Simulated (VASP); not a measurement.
VASP runs on In$_{2}$Se$_{3}$ (space group P-1) share one base input (PBEsol GGA, plane waves, VASP's PBE PAW potentials (set 64)) and change the settings named in each case.

**POSCAR**
```
In2Se3
3.975410
  1.0000000000   0.0000000000   0.0000000000
  0.4995957650   0.8663340385   0.0000000000
  0.0041356741   0.0071283214   2.4812726235
In Se
2 3
Direct
  0.3331500000   0.3341700000   0.8103700000
  0.6668500000   0.6658300000   0.1896300000
  0.0000000000   0.0000000000   0.0000000000
  0.3334400000   0.3311800000   0.3236500000
  0.6665600000   0.6688200000   0.6763500000
```

INCAR:
```
LMAXMIX = 4
EDIFF = 1E-6   # SCF stop (eV)
NELM = 100   # most electronic steps
ISMEAR = -1
SIGMA = 0.1
GGA = PS   # PBEsol
ISIF = 2   # forces and stress, cell fixed
LCHARG = .FALSE.
LWAVE = .FALSE.
LREAL = .FALSE.   # projection in real space or not
LASPH = .TRUE.   # aspherical one-centre terms
ENCUT = 300   # plane-wave cut-off (eV)
PREC = Accurate
ALGO = Normal
SYSTEM = In2Se3
```

File KPOINTS:
```
Automatic mesh
0
G
  4 4 2
```

POTCAR, in this order: In_d Se (PBE.64 set). Program: vasp_std.

```
change                                                                                                                                                  E(σ→0) (eV/atom)  pressure (GPa)  largest force (eV/Å)  −TS (eV)
------------------------------------------------------------------------------------------------------------------------------------------------------  ----------------  --------------  --------------------  --------
base run                                                                                                                                                         -3.9410           -0.79                 0.197   -0.0537
GGA removed, POTCAR In_d Se (LDA.64 set)                                                                                                                         -4.2032           -2.46                 0.154   -0.0606
GGA_COMPAT = .FALSE., LNONCOLLINEAR = .TRUE., LSORBIT = .TRUE., MAGMOM = 0.0 0.0 0.0 0.0 0.0 0.0 0.0 0.0 0.0 0.0 0.0 0.0 0.0 0.0 0.0, program vasp_ncl           -3.9677           -0.78                 0.210   -0.0551
KPOINTS 7×7×3 Γ-centred mesh                                                                                                                                     -3.9709           -1.11                 0.150   -0.0250
```
 Energies of different potentials or functionals have different zeros.  Unless said otherwise, spin-orbit coupling is left out, though it shifts the bands of the heavy elements here. At 300 eV the pressure can carry a Pulay error. The 4×4×2 mesh of the first three rows is not converged: the 7×7×3 mesh moves the energy by about as much as spin-orbit coupling does, and the largest force by about as much as the change to LDA, so absolute values from the coarse mesh are rough.

Left out are runs that ran out of time, are held back, or changed the cell or the kind of run, fixed moments of cells without a moment, rows past the twelfth, gaps on odd meshes, pressures of charged cells and columns that move by less than the noise.

The structure comes from a computed database's In2Se3 entry; how it stands against other phases isn't given here. The cell was not relaxed at this level, it is distorted from the ideal structure.
